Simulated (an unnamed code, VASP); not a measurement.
# Cross-check of HfSi2As4 between VASP and the unnamed code

Wanted: the spread between two codes on one cell, functional and k mesh. Of the first pair: The structure shown is the start of the unnamed-code relaxation below; VASP solves that cell, so the two are compared at the walk's first step.

Method: plane waves, with VASP 6.6.1 beside it; PBE, in the unnamed code.

### 1. The starting structure

The cell holds 7 atoms: 1 Hf, 4 As and 2 Si. Cell: a = 3.844 Å, b = 3.844 Å, c = 45.600 Å, α = 90.0°, β = 90.0°, γ = 120.0°. Vacuum lies along c.

### 2. The unnamed code: relaxation, PBE

The unnamed code runs on its PAW soft_1 files.

The two programs are compared at the cell with which this relaxation starts, whose forces are those of its first step.

input.yaml

```yaml
crystal:
  lattice:
    - [3.8436484, 0.0, 0.0]
    - [-1.9218242, 3.3286971576, 0.0]
    - [0.0, 0.0, 45.6]
  atoms:
    - { symbol: Hf, position: [0.0, 0.0, 0.5] }
    - { symbol: As, position: [0.3333333333, 0.6666666667, 0.5402770526] }
    - { symbol: As, position: [0.6666666667, 0.3333333333, 0.4597229474] }
    - { symbol: Si, position: [0.3333333333, 0.6666666667, 0.5901630175] }
    - { symbol: Si, position: [0.6666666667, 0.3333333333, 0.4098369825] }
    - { symbol: As, position: [0.6666666667, 0.3333333333, 0.6011316726] }
    - { symbol: As, position: [0.3333333333, 0.6666666667, 0.3988683274] }
  periodic: [true, true, false]
kpoints:
  mp_grid: { grid: [6, 6, 1] }
hamiltonian:
  xc: pbe
  pseudopotentials: { kind: paw, paw: { folder: soft_1 } }
scf:
  occupations: { method: fermi_dirac, width: 0.02 }
relax:
  f_tol: 0.01
  max_steps: 100
  cell: {}
```

Started as:

```bash
> dft run input.yaml --threads 8 --pin off --max-ram 17510MiB --backend cpu --events-out ev --progress --plain --runs-dir out
```

Numbers of over 12 decimals in the logs are rounded to 6 here.

Output:

```text
Engine: dft, x86_64-unknown-linux-gnu
Pseudopotentials: kind: paw
Pseudopotential: Hf, paw, valence charge 26, recommended cutoff 420 eV (normal), soft_1/Hf.paw
Pseudopotential: As, paw, valence charge 15, recommended cutoff 420 eV (normal), soft_1/As.paw
Pseudopotential: Si, paw, valence charge 4, recommended cutoff 420 eV (normal), soft_1/Si.paw
Functional definition: PBE
  parameter kappa = 0.804
  parameter beta = 0.066725
  exchange = pbe_x(kappa = kappa, mu = beta*pi^2/3)
  correlation = pbe_c(beta = beta)
Crystal: 7 atoms, lattice volume = 583.422 Å³
Basis set: ecut = 420 eV, 11397 PW (Γ), exchange–correlation on 54×54×640 points (8 copies of the dense FFT grid, shifted against one another)
Bands: 57, of which v1, the nominal top of the filled ones, is band 47 counted from 1 (46 counted from 0)
Symmetry: 12 space group operations
Space group: P-3m1 (ITA 164), of the structure as read, at distance tolerance 8.4e-5 Å
k-points: 7 of 36
Non-local potential: Hf, projectors of the file, l = 0: 3, l = 1: 2, l = 2: 2, l = 3: 3
Non-local potential: As, projectors of the file, l = 0: 2, l = 1: 2, l = 2: 3, l = 3: 1
Non-local potential: Si, projectors of the file, l = 0: 2, l = 1: 2, l = 2: 1
PAW form: soft (Blöchl's): semilocal exchange-correlation on the pseudo side does not see the compensation charge
PAW one-centre angular grid: Hf, 590 points (default); XC on 64 Gauss nodes
PAW one-centre angular grid: As, 590 points (default); XC on 64 Gauss nodes
PAW one-centre angular grid: Si, 110 points (default); XC on 64 Gauss nodes
Initial density: superposition of atomic densities (neutral atoms: chi_scale 0, normalization atom)
Initial wavefunctions: pseudopotential atomic-orbital guess
Functional: x = pbe(κ = 0.804, μ = 0.219515), c = pbe(β = 0.066725)
SCF iter   1: F=—  HF=-36418.691509 eV  |F-HF|=—  |Δ(HF+E_count)|=         —  Δρ=2.11e-2  dr2=4.51e0  ethr=3.10e-3  ⟨swp⟩=11.6  Hψ=2136  notcnv=0  defer=1
preconditioner: auto → LDOS  [metal: Δε(μ)=0.049 eV  Ē_g=10.250 eV  σ=0.020 eV  W_gap=0.47  n_scr=94 (ndim 8)  ℏωp=10.4 eV  f_vac=0.709  D(μ)=5.62/eV (n_scr^D=18)  β→1.0]
SCF iter   2: F=—  HF=-36417.852297 eV  |F-HF|=—  |Δ(HF+E_count)|=   8.39e-1  Δρ=7.25e-3  dr2=4.77e-1  ethr=3.10e-3  ⟨swp⟩=4.0  Hψ=842  notcnv=0  defer=13
SCF iter   3: F=—  HF=-36417.828277 eV  |F-HF|=—  |Δ(HF+E_count)|=   2.40e-2  Δρ=3.25e-3  dr2=9.65e-2  ethr=5.07e-4  ⟨swp⟩=3.9  Hψ=907  notcnv=0  defer=13
SCF iter   4: F=—  HF=-36417.789914 eV  |F-HF|=—  |Δ(HF+E_count)|=   3.84e-2  Δρ=1.48e-3  dr2=3.52e-2  ethr=1.03e-4  ⟨swp⟩=4.0  Hψ=1145  notcnv=0  defer=13
SCF iter   5: F=—  HF=-36417.780216 eV  |F-HF|=—  |Δ(HF+E_count)|=   9.70e-3  Δρ=3.62e-4  dr2=1.41e-3  ethr=3.74e-5  ⟨swp⟩=3.3  Hψ=933  notcnv=0  defer=13
SCF iter   6: F=—  HF=-36417.780281 eV  |F-HF|=—  |Δ(HF+E_count)|=   6.49e-5  Δρ=1.17e-4  dr2=1.58e-4  ethr=1.50e-6  ⟨swp⟩=3.0  Hψ=856  notcnv=0  defer=13
SCF iter   7: F=—  HF=-36417.780307 eV  |F-HF|=—  |Δ(HF+E_count)|=   2.59e-5  Δρ=3.46e-5  dr2=1.46e-5  ethr=1.68e-7  ⟨swp⟩=4.0  Hψ=942  notcnv=0  defer=13
SCF iter   8: F=—  HF=-36417.780339 eV  |F-HF|=—  |Δ(HF+E_count)|=   3.16e-5  Δρ=1.29e-5  dr2=8.36e-7  ethr=1.56e-8  ⟨swp⟩=2.7  Hψ=764  notcnv=0  defer=13
SCF iter   9: F=-36417.780340 eV  HF=-36417.780340 eV  |F-HF|=3.29e-7  |Δ(HF+E_count)|=   9.78e-7  Δρ=3.65e-6  dr2=6.49e-8  ethr=1.06e-10  ⟨swp⟩=8.3  Hψ=2200  notcnv=0
SCF 1 converged in 9 iterations: F = -36417.780340 eV  dr2 = 6.49e-8
  greatest PAW one-centre occupation: 0.999 electrons in one spin orbital (limit 2), on the As atom at site 2 (counted from 0), in its partial waves of l = 2
relax step   1: F+E_penalty+E_count = -36417.78034008 eV  Δ(F+E_penalty+E_count) = +0.000e0 eV  max|allowed force component| = 3.305e0 eV/Å  Δτ_max = 0.0000 Å  P = +0.749 N/m  Ω = 583.422 Å³  fix = [c, alpha, beta]  reactions: c +0.000 N/m  (9 SCF iters, dr2 threshold 1.00e-7 eV, accepted)
[...]
relax step   5: F+E_penalty+E_count = -36420.19515213 eV  Δ(F+E_penalty+E_count) = -1.321e-3 eV  max|allowed force component| = 1.589e-2 eV/Å  Δτ_max = 0.0076 Å  P = -0.046 N/m  Ω = 563.041 Å³  energy of the carried Pulay correction = +6.814e-4 eV  fix = [c, alpha, beta]  reactions: c -0.000 N/m  (8 SCF iters, dr2 threshold 1.66e-7 eV, accepted)
[...]
relax step   6: F+E_penalty+E_count = -36420.19521210 eV  Δ(F+E_penalty+E_count) = -5.996e-5 eV  max|allowed force component| = 1.791e-3 eV/Å  Δτ_max = 0.0020 Å  P = +0.001 N/m  Ω = 562.469 Å³  energy of the carried Pulay correction = +7.009e-4 eV  fix = [c, alpha, beta]  reactions: c +0.000 N/m  (6 SCF iters, dr2 threshold 1.58e-8 eV, accepted)
[...]
relax step   7: F+E_penalty+E_count = -36420.19450507 eV  Δ(F+E_penalty+E_count) = +7.070e-4 eV  max|allowed force component| = 1.787e-3 eV/Å  Δτ_max = 0.0000 Å  P = -0.000 N/m  Ω = 562.469 Å³  fix = [c, alpha, beta]  reactions: c -0.000 N/m  stress off target by 2.45e-4 N/m on what of the cell is left free  SCF on the basis re-selected at this cell (its energy is not comparable with the rows above)  (8 SCF iters)
basis re-selected at this cell: Δ(F+E_penalty+E_count) = +7.070e-4 eV, ΔP = -0.001 N/m vs the last step (what re-selecting the basis moved, of the pressure what is left beyond the Pulay correction that the steps carried, after the strain that the cell walked since its last selection, with what the two solves' SCF thresholds leave and, on support functions, any second-order correction that the steps lacked; it is no m [...]
SCF converged after 8 iterations
Free energy (F): -36420.194505 eV
Harris-Foulkes:  -36420.194505 eV  (|F-HF|=2.84e-10)
Internal energy: -36420.185457 eV  (E = F + TS)
E sigma→0 (E₀):  -36420.189981 eV
Entropy (-TS):   -0.009048 eV (-1.293 meV/atom)
Fermi energy:    -4.590716 eV
--- Per-component energies (eV) ---
  E_band       = -2504.789644
  E_kinetic    = 876.572339
  E_local      = -520126.991089  (includes V_loc(G=0)·N_el)
  E_nonlocal   = -1469.090228
  E_hartree    = 259684.290496
  E_xc         = -659.641548
  E_vxc        = -643.453723  (∫ρ·V_xc dr)
  E_paw        = -16773.504136  (= ΣΔE_a)
  E_vpaw       = -510.409120  (= ΣTr[D̂ρ^β])
  E_aug_tail   = 0.000107  (compensation charges beyond the density's cutoff)
  E_ewald      = 242048.178603
  E_smearing   = -0.009048  (= −TS)
  E_closure    = -0.000000  (closes the sum)
  Σ components = -36420.194505   (vs F -36420.194505, Δ=0.00e0)
--- Forces (eV/Å), atoms counted from 1 ---
  atom   1  Hf     0.00000000     0.00000000     0.00000000
  atom   2  As    -0.00000000     0.00000000     0.00052418
  atom   3  As    -0.00000000    -0.00000000    -0.00052418
  atom   4  Si     0.00000000    -0.00000000    -0.00171083
  atom   5  Si    -0.00000000     0.00000000     0.00171083
  atom   6  As    -0.00000000     0.00000000     0.00178725
  atom   7  As     0.00000000    -0.00000000    -0.00178725
  max |Σ_I F_I| component: 9.25e-18 eV/Å
--- 2D stress c σ (N/m, compression-positive) ---
       -0.000245      -0.000000      -0.000000
       -0.000000      -0.000245       0.000000
       -0.000000       0.000000      -0.000000
  P = ½ c Tr σ = -0.0002 N/m
--- Relaxed structure (6 steps of the walk, 6 accepted, 1 SCFs on fresh bases) ---
  F+E_penalty+E_count = -36420.19450507 eV   max|allowed force component| = 1.787e-3 eV/Å   (the final SCF, on the basis selected at the relaxed cell)
  cell:  # Å, volume = 562.4691 Å³
    - [3.773997, 0.0, 0]
    - [-1.886999, 3.268378, 0]
    - [0, 0, 45.6]
  atoms:
    - { symbol: Hf, position: [0, 0, 0.500000] }
    - { symbol: As, position: [0.333333, 0.666667, 0.534333] }
    - { symbol: As, position: [0.666667, 0.333333, 0.465667] }
    - { symbol: Si, position: [0.333333, 0.666667, 0.585520] }
    - { symbol: Si, position: [0.666667, 0.333333, 0.414480] }
    - { symbol: As, position: [0.666667, 0.333333, 0.608576] }
    - { symbol: As, position: [0.333333, 0.666667, 0.391424] }
```

The job ended after 13 s (8 threads of AMD EPYC 7B13 (Zen 3), shared host; peak memory 1.5 GiB).

### 3. VASP: single point, PBE, start cell, pair 1

The same cell, functional, mesh and smearing now go to VASP, with its own data sets.

Lines of VASP's logs that name or quote its potential files are left out.

INCAR

```
SYSTEM = HfSi2As4
PREC = Accurate
ENCUT = 400
EDIFF = 1E-06
NELM = 120
ISMEAR = -1
SIGMA = 0.02
LREAL = .FALSE.
ALGO = Normal
GGA = PE
NBANDS = 26
LASPH = .TRUE.
LORBIT = 11
LWAVE = .FALSE.
LCHARG = .FALSE.
ISIF = 2
LDIPOL = .TRUE.
IDIPOL = 3
DIPOL = 0.5 0.5 0.5
LVHAR = .TRUE.
GGA_COMPAT = .FALSE.
NELMDL = -8
KPAR = 2
```

POSCAR

```
HfSi2As4
1.0
    3.8436480000      0.0000000000      0.0000000000
   -1.9218240000      3.3286970000      0.0000000000
    0.0000000000      0.0000000000     45.6000000000
Hf As Si
1 4 2
Direct
    0.0000000000      0.0000000000      0.5000000000
    0.3333333333      0.6666666667      0.5402770614
    0.6666666667      0.3333333333      0.4597229386
    0.6666666667      0.3333333333      0.6011316667
    0.3333333333      0.6666666667      0.3988683333
    0.3333333333      0.6666666667      0.5901630263
    0.6666666667      0.3333333333      0.4098369737
```

KPOINTS

```
Automatic mesh
0
Gamma
6 6 1
0 0 0
```

PAW data sets: Hf_pv, As and Si (PBE family, release 64).

Started as:

```bash
> mpirun -np 2 vasp_std
```

Output:

```text
[banner, memory and clock lines left out]
running    2 mpi-ranks, on    1 nodes
 distrk:  each k-point on    1 cores,    2 groups
 distr:  one band on    1 cores,    1 groups

 POSCAR found type information on POSCAR HfAsSi
 POSCAR found :  3 types and       7 ions
 LDA part: xc-table for (Slater+PW92), standard interpolation
 POSCAR, INCAR and KPOINTS ok, starting setup
 FFT: planning ... GRIDC
 FFT: planning ... GRID_SOFT
 FFT: planning ... GRID
 WAVECAR not read
 entering main loop
       N       E                     dE             d eps       ncg     rms          rms(c)
DAV:   1     0.182957436413E+03    0.18296E+03   -0.12639E+04   468   0.843E+02
DAV:   2    -0.195334142699E+02   -0.20249E+03   -0.19881E+03   506   0.172E+02
DAV:   3    -0.400812271454E+02   -0.20548E+02   -0.20385E+02   464   0.547E+01
DAV:   4    -0.406124868471E+02   -0.53126E+00   -0.52913E+00   528   0.104E+01
DAV:   5    -0.406297867030E+02   -0.17300E-01   -0.17292E-01   528   0.160E+00
DAV:   6    -0.406304263047E+02   -0.63960E-03   -0.63946E-03   536   0.305E-01
DAV:   7    -0.406304608882E+02   -0.34584E-04   -0.34582E-04   560   0.498E-02
DAV:   8    -0.406304611020E+02   -0.21382E-06   -0.21364E-06   480   0.520E-03    0.336E+01
DAV:   9    -0.389445314514E+02    0.16859E+01   -0.74874E+00   438   0.848E+00    0.244E+01
DAV:  10    -0.391790940489E+02   -0.23456E+00   -0.47449E+00   504   0.703E+00    0.764E+00
DAV:  11    -0.388825199700E+02    0.29657E+00   -0.49658E+00   498   0.628E+00    0.421E+00
DAV:  12    -0.387918301847E+02    0.90690E-01   -0.52252E-01   498   0.232E+00    0.178E+00
DAV:  13    -0.387900603241E+02    0.17699E-02   -0.38114E-02   464   0.818E-01    0.598E-01
DAV:  14    -0.387881143734E+02    0.19460E-02   -0.90680E-03   552   0.338E-01    0.458E-01
[...]
DAV:  21    -0.387880408408E+02   -0.24325E-04   -0.58334E-06   410   0.841E-03    0.110E-02
DAV:  22    -0.387880616135E+02   -0.20773E-04   -0.12511E-06   350   0.414E-03    0.174E-03
DAV:  23    -0.387880749512E+02   -0.13338E-04   -0.13735E-06   314   0.283E-03    0.309E-03
DAV:  24    -0.387880809655E+02   -0.60144E-05   -0.13986E-07   270   0.116E-03    0.607E-04
DAV:  25    -0.387880880584E+02   -0.70929E-05   -0.21396E-07   296   0.106E-03    0.522E-04
DAV:  26    -0.387880900736E+02   -0.20152E-05   -0.21699E-08   212   0.492E-04    0.703E-04
DAV:  27    -0.387880926432E+02   -0.25696E-05   -0.57088E-08   246   0.513E-04    0.337E-04
DAV:  28    -0.387880930494E+02   -0.40616E-06   -0.82411E-09   212   0.290E-04
   1 F= -.38788093E+02 E0= -.38785021E+02  d E =-.614314E-02
```

(Part 1 of 2 ends here.)

[Lines on the potential files, build, host, timing and source positions are cut from VASP's logs without a mark.]

[Logs are printed without paths, hosts, clocks, repeated set-up lines and the standing remarks that a program may print on its own settings, such as how far it seeks lower states.]

[Hosts, paths, dates, database ids (printed as entryN), source tags and the programs' standing remarks are cut or masked in the printed files.]

[VASP runs that did not converge can be left out without a line of their own.]
